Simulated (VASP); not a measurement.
# Hg2I3 (a cell with a defect) in VASP: notebook

One crystal, Hg2I3 (a cell with a defect), is run at these levels: PBE; tasks: single point.

Program: VASP 6.6.1. These are calculated values, not measurements. Logs are shortened: lines on timing, memory, paths and dates and some standing lists are left out, and cuts for length are marked.

## 1. The structure

The cell holds a defect, 5 atoms: a = 4.400 Å, b = 4.338 Å, c = 12.420 Å, α = 90.16°, β = 89.77°, γ = 90.43°.

The cell was built by a generator and needn't be a form met in nature.

## 2. Single point, PBE, collinear spin, typed start

Contents of INCAR:

```
PREC     = Accurate       # precision mode
ENCUT    = 520            # plane-wave cutoff, eV
EDIFF    = 1E-7           # SCF threshold, eV
ISMEAR   = 1              # smearing method
SIGMA    = 0.001          # smearing width, eV
LREAL    = False          # projectors in reciprocal space
LASPH    = True           # aspherical terms in the spheres
NELM     = 150            # most SCF steps
ALGO     = Normal         # electronic algorithm
ISIF     = 2              # what is computed and relaxed
LWAVE    = False          # write WAVECAR
LCHARG   = True           # write CHGCAR
ISPIN    = 2              # spin polarisation
MAGMOM   = 0.2 0.2 0.2 0.2 0.2 # initial moments
LORBIT   = 11             # projections on sites
GGA      = PE             # functional
LELF     = True           # ELF
LVHAR    = True         
NBANDS   = 34             # bands
ISYM     = 0
```

Contents of KPOINTS:

```
Automatic mesh
0
Gamma
  3 3 2
```

Contents of POSCAR:

```
Hg2I3
1.0
    4.3998870000     -0.0163960000      0.0089750000
   -0.0163960000      4.3383470000     -0.0061190000
    0.0254620000     -0.0173600000     12.4198070000
Hg I
2 3
Direct
    0.9593735049      0.0395248489      0.9877086234
    0.5224993221      0.4942758845      0.4747927277
    0.0191043999      0.4475710688      0.1520373244
    0.5130548231     -0.0046116722      0.3888202219
    0.5169719674      0.9697780164      0.8558338506
```

Potentials or basis: VASP PAW PBE potentials, release 64 (Hg, I).

Launch:

```sh
$ cat potpaw_PBE.64/Hg/POTCAR potpaw_PBE.64/I/POTCAR > POTCAR
$ mpirun -np 1 vasp_std > vasp.out
```

OUTCAR:

```text
PREC = Accurate
   ENCUT = 520
   EDIFF = 1E-7
   ISMEAR = 1
   LREAL = False
   LASPH = True
   NELM = 150
   ISIF = 2
   ISPIN = 2
   LORBIT = 11
   GGA = PE
   ISYM = 0

 ion  position               nearest neighbor table
   1  0.959  0.040  0.988-   5 2.56   3 2.71   5 2.96   3 3.30
   2  0.522  0.494  0.475-   4 2.41   4 2.43
   3  0.019  0.448  0.152-   1 2.71   1 3.30
   4  0.513  0.995  0.389-   2 2.41   2 2.43
   5  0.517  0.970  0.856-   1 2.56   1 2.96

IMPORTANT INFORMATION: All symmetrisations will be switched off!
NOSYMM: (Re-)initialisation of all symmetry stuff for point group C_1.

----------------------------------------------------------------------------------------

                                     Primitive cell

  volume of cell :     237.0674

  direct lattice vectors                    reciprocal lattice vectors
     4.399887000 -0.016396000  0.008975000     0.227282711  0.000858318 -0.000464755
    -0.016396000  4.338347000 -0.006119000     0.000858318  0.230506235  0.000320434
     0.025462000 -0.017360000 12.419807000    -0.000163820  0.000112946  0.080517043

  length of vectors
     4.399926703  4.338382298 12.419845233     0.227284807  0.230508056  0.080517289

  position of ions in fractional coordinates (direct lattice)
     0.959373505  0.039524849  0.987708623
     0.522499322  0.494275884  0.474792728
     0.019104400  0.447571069  0.152037324
     0.513054823  0.995388328  0.388820222
     0.516971967  0.969778016  0.855833851

  ion indices of the primitive-cell ions
   primitive index   ion index
                 1           1
                 2           2
                 3           3
                 4           4
                 5           5

----------------------------------------------------------------------------------------

 KPOINTS: Automatic mesh

Automatic generation of k-mesh.
 Grid dimensions read from file:
 generate k-points for:    3    3    2

 Generating k-lattice:

  Cartesian coordinates                     Fractional coordinates (reciprocal lattice)
     0.075760904  0.000286106 -0.000154918     0.333333333  0.000000000  0.000000000
     0.000286106  0.076835412  0.000106811    -0.000000000  0.333333333  0.000000000
    -0.000081910  0.000056473  0.040258521     0.000000000  0.000000000  0.500000000

  Length of vectors
     0.075761602  0.076836019  0.040258644

  Shift w.r.t. Gamma in fractional coordinates (k-lattice)
     0.000000000  0.000000000  0.000000000

 Subroutine IBZKPT returns following result:
 ===========================================

 Found     10 irreducible k-points:

 Following reciprocal coordinates:
            Coordinates               Weight
  0.000000  0.000000  0.000000      1.000000
  0.333333  0.000000  0.000000      2.000000
  0.000000  0.333333  0.000000      2.000000
  0.333333  0.333333  0.000000      2.000000
 -0.333333  0.333333  0.000000      2.000000
 -0.000000  0.000000  0.500000      1.000000
  0.333333  0.000000  0.500000      2.000000
 -0.000000  0.333333  0.500000      2.000000
  0.333333  0.333333  0.500000      2.000000
 -0.333333  0.333333  0.500000      2.000000
   k-points           NKPTS =     10   k-points in BZ     NKDIM =     10   number of bands    NBANDS=     34
   number of dos      NEDOS =    301   number of ions     NIONS =      5
   total plane-waves  NPLWV = 110592
   dimension x,y,z NGX =    36 NGY =   32 NGZ =   96
   dimension x,y,z NGXF=    72 NGYF=   64 NGZF=  192
   ions per type =               2   3
   NGX,Y,Z   is equivalent  to a cutoff of  13.60, 12.26, 12.85 a.u.
   NGXF,Y,Z  is equivalent  to a cutoff of  27.20, 24.52, 25.70 a.u.
 SYSTEM =  unknown system
   PREC   = accura    normal or accurate (medium, high low for compatibility)
   ISTART =      0    job   : 0-new  1-cont  2-samecut
   ICHARG =      2    charge: 1-file 2-atom 10-const
   ISPIN  =      2    spin polarized calculation?
   LNONCOLLINEAR =      F non collinear calculations
   LSORBIT =      F    spin-orbit coupling
   LASPH  =      T    aspherical Exc in radial PAW
   ENCUT  =  520.0 eV  38.22 Ry    6.18 a.u.   8.18  8.07 23.09*2*pi/ulx,y,z
   NELM   =    150;   NELMIN=  2; NELMDL= -5     # of ELM steps
   EDIFF  = 0.1E-06   stopping-criterion for ELM
   LREAL  =      F    real-space projection
   EDIFFG = 0.1E-05   stopping-criterion for IOM
   NSW    =      0    number of steps for IOM
   IBRION =     -1    ionic relax: 0-MD 1-quasi-New 2-CG
   NFREE  =      0    steps in history (QN), initial steepest desc. (CG)
   ISIF   =      2    stress and relaxation
   ISYM   =      0    0-nonsym 1-usesym 2-fastsym
   POTIM  = 0.5000    time-step for ionic-motion
   TEBEG  =    0.0;   TEEND  =   0.0 temperature during run
   PSTRESS=    0.0 pullay stress
   NELECT =      45.0000    total number of electrons
   NUPDOWN=      -1.0000    fix difference up-down
   EMIN   =  10.00;   EMAX   =-10.00  energy-range for DOS
   EFERMI =   0.00;   METHOD = LEGACY
   ISMEAR =     1;   SIGMA  =   0.00  broadening in eV -4-tet -1-fermi 0-gaus
   EFERMI_NEDOS =   21; number of points for ismear=-14 and -15
   IALGO  =     38    algorithm
   IMIX   =      4    mixing-type and parameters
     AMIX     =   0.40;   BMIX     =  1.00
     AMIX_MAG =   1.60;   BMIX_MAG =  1.00
  volume/ion in A,a.u.               =      47.41       319.96
  Fermi-wavevector in a.u.,A,eV,Ry     =   0.940853  1.777954 12.043933  0.885204
  Thomas-Fermi vector in A             =   2.068306
   LORBIT       =     11    0 simple, 1 ext, 2 COOP (PROOUT), +10 PAW based schemes
   GGA     = PE    functional components
   LHFCALC =     F    Hartree Fock is set to
   AEXX    =    0.0000 exact exchange contribution
   IVDW    =     0    specifies the selected vdW correction
   LEPSILON=     F    determine dielectric tensor
   LRPA    =     F    only Hartree local field effects (RPA)
 spin polarized calculation
 Methfessel and Paxton  Order N= 1 SIGMA  =   0.00
  energy-cutoff  :      520.00
  volume of cell :      237.07
 maximum number of plane-waves:      6397
 NGX is ok and might be reduce to    36
   NGX = 17   NGY = 17   NGZ = 47

 number of electron      45.0000001 magnetization       0.1109313

 Free energy of the ion-electron system (eV)
  ---------------------------------------------------
  ext. energy  EPLUGINS =         0.00000000
  ---------------------------------------------------
  free energy    TOTEN  =        -3.15886950 eV

  energy without entropy =       -3.15886950  energy(sigma->0) =       -3.15886950

 E-fermi :   1.9754     XC(G=0):  -7.1476

 val. band max:        1.9688631998   @ k =   0.3333   0.0000   0.5000
 cond. band min:       1.9825049222   @ k =   0.3333   0.0000   0.0000
 fundamental gap:      0.0136417223
 Fermi energy:         1.9753843741

 spin component 1

 k-point     1 :       0.0000    0.0000    0.0000
  band No.  band energies     occupation
      1     -13.4710      1.00000
      2     -11.9938      1.00000
      3     -11.2039      1.00000
      4      -7.6350      1.00000
      5      -6.7921      1.00000
      6      -6.3441      1.00000
[... 26 lines left out ...]
     33       7.8407      0.00000
     34       7.8551      0.00000

 k-point     2 :       0.3333    0.0000    0.0000
  band No.  band energies     occupation
      1     -13.4048      1.00000
      2     -11.8422      1.00000
      3     -11.1477      1.00000
      4      -7.6256      1.00000
      5      -6.7628      1.00000
      6      -6.3736      1.00000
[... 26 lines left out ...]
     33       8.2090      0.00000
     34       8.5331      0.00000

 k-point     3 :       0.0000    0.3333    0.0000
  band No.  band energies     occupation
      1     -13.0822      1.00000
      2     -11.8919      1.00000
      3     -11.1015      1.00000
      4      -7.8173      1.00000
      5      -6.5761      1.00000
      6      -6.3167      1.00000
[... 26 lines left out ...]
     33       7.8545      0.00000
     34       8.8066      0.00000
[... 186 lines left out ...]
 k-point     9 :       0.3333    0.3333    0.5000
  band No.  band energies     occupation
      1     -13.0170      1.00000
      2     -11.7530      1.00000
      3     -11.0350      1.00000
      4      -7.8054      1.00000
      5      -6.6492      1.00000
      6      -6.3008      1.00000
[... 26 lines left out ...]
     33       8.4833      0.00000
     34       8.7444      0.00000

 k-point    10 :      -0.3333    0.3333    0.5000
  band No.  band energies     occupation
      1     -13.0174      1.00000
      2     -11.7559      1.00000
      3     -11.0317      1.00000
      4      -7.8052      1.00000
      5      -6.6497      1.00000
      6      -6.3009      1.00000
[... 26 lines left out ...]
     33       8.4754      0.00000
     34       8.7650      0.00000
 Fermi energy:         1.9753843741

 spin component 2

 k-point     1 :       0.0000    0.0000    0.0000
  band No.  band energies     occupation
      1     -13.4330      1.00000
      2     -11.9938      1.00000
      3     -11.2013      1.00000
      4      -7.6186      1.00000
      5      -6.7608      1.00000
      6      -6.3245      1.00000
[... 26 lines left out ...]
     33       7.8552      0.00000
     34       7.8659      0.00000

 k-point     2 :       0.3333    0.0000    0.0000
  band No.  band energies     occupation
      1     -13.3665      1.00000
      2     -11.8422      1.00000
      3     -11.1452      1.00000
      4      -7.6092      1.00000
      5      -6.7316      1.00000
      6      -6.3540      1.00000
[... 26 lines left out ...]
     33       8.2222      0.00000
     34       8.5599      0.00000

 k-point     3 :       0.0000    0.3333    0.0000
  band No.  band energies     occupation
      1     -13.0458      1.00000
      2     -11.8918      1.00000
      3     -11.0989      1.00000
      4      -7.7930      1.00000
      5      -6.5560      1.00000
      6      -6.2949      1.00000
[... 26 lines left out ...]
     33       7.8659      0.00000
     34       8.8170      0.00000
[... 186 lines left out ...]
 k-point     9 :       0.3333    0.3333    0.5000
  band No.  band energies     occupation
      1     -12.9803      1.00000
      2     -11.7530      1.00000
      3     -11.0325      1.00000
      4      -7.7810      1.00000
      5      -6.6292      1.00000
      6      -6.2782      1.00000
[... 26 lines left out ...]
     33       8.4979      0.00000
     34       8.7474      0.00000

 k-point    10 :      -0.3333    0.3333    0.5000
  band No.  band energies     occupation
      1     -12.9806      1.00000
      2     -11.7558      1.00000
      3     -11.0291      1.00000
      4      -7.7808      1.00000
      5      -6.6296      1.00000
      6      -6.2783      1.00000
[... 26 lines left out ...]
     33       8.4863      0.00000
     34       8.7720      0.00000

------------------------ aborting loop because EDIFF is reached ----------------------------------------

  FORCE on cell =-STRESS in cart. coord.  units (eV):
  Direction    XX          YY          ZZ          XY          YZ          ZX
  --------------------------------------------------------------------------------------
  -------------------------------------------------------------------------------------
  Total        3.6682454     23.2729654      6.4129378      0.4940642      1.3650372      2.2537213
  in kB       24.7911733    157.2861312     43.3406814      3.3390435      9.2253573     15.2313685
  external PRESSURE =      75.1393287 kB  Pullay stress =       0.0000000 kB

 VOLUME and BASIS-vectors are now :
 -----------------------------------------------------------------------------
  energy-cutoff  :      520.00
  volume of cell :      237.07
      direct lattice vectors                 reciprocal lattice vectors
     4.399887000 -0.016396000  0.008975000     0.227282711  0.000858318 -0.000464755
    -0.016396000  4.338347000 -0.006119000     0.000858318  0.230506235  0.000320434
     0.025462000 -0.017360000 12.419807000    -0.000163820  0.000112946  0.080517043

 POSITION                                       TOTAL-FORCE (eV/Angst)
 -----------------------------------------------------------------------------------
      4.24564      0.13860     12.27552         1.050051     -0.031612      1.146308
      2.30292      2.12753      5.89850         0.141575      0.258975      3.847829
      0.08059      1.93877      1.88571         0.118253      0.415088      0.043943
      2.25096      4.30318      4.82759        -0.150614     -0.302916     -3.755926
      2.28051      4.18390     10.62800        -1.159266     -0.339536     -1.282155
 -----------------------------------------------------------------------------------
    total drift:                                0.000367     -0.000201      0.000351

  FREE ENERGIE OF THE ION-ELECTRON SYSTEM (eV)
  ---------------------------------------------------
  free  energy   TOTEN  =        -3.1588694993 eV

  energy  without entropy=       -3.1588694993  energy(sigma->0) =       -3.15886950

 total charge

# of ion       s       p       d       tot
------------------------------------------
    1        0.738   0.352   9.401  10.491
    2        0.928   0.414   9.401  10.743
    3        1.516   2.747   0.015   4.279
    4        1.541   2.802   0.078   4.421
    5        1.514   2.769   0.025   4.308
--------------------------------------------------
tot          6.237   9.085  18.921  34.243

 magnetization (x)

# of ion       s       p       d       tot
------------------------------------------
    1        0.000   0.000   0.000   0.000
    2        0.023  -0.000   0.011   0.034
    3        0.000   0.002   0.000   0.003
    4        0.008   0.027   0.003   0.038
    5       -0.000   0.000   0.000   0.000
--------------------------------------------------
tot          0.031   0.029   0.014   0.074
```

It took 2.3 min on 1 thread of Intel Xeon Platinum 8488C (Sapphire Rapids), shared host; peak memory 0.45 GiB.

Results:

- Free energy: -3.1589 eV
- Pressure: 7.5 GPa
- Largest force: 3.859 eV/Å
- Band gap on the k mesh: none (metal or under the smearing width)
- Net moment: 0.11 μB per cell
- Site moments: Hg +0.00, +0.03; I +0.00, +0.04 μB
- Valence electrons inside the program's atomic spheres: Hg 10.49, 10.74; I 4.28, 4.42, 4.31

Forces in eV/Å, atoms in the order of the input:
```
Hg   1.050 -0.032  1.146
Hg   0.142  0.259  3.848
I    0.118  0.415  0.044
I   -0.151 -0.303 -3.756
I   -1.159 -0.340 -1.282
```

Caveat: the k mesh is coarse (spacing up to 0.48 Å⁻¹), so the values aren't converged.

(Part 1 of 2 ends here.)
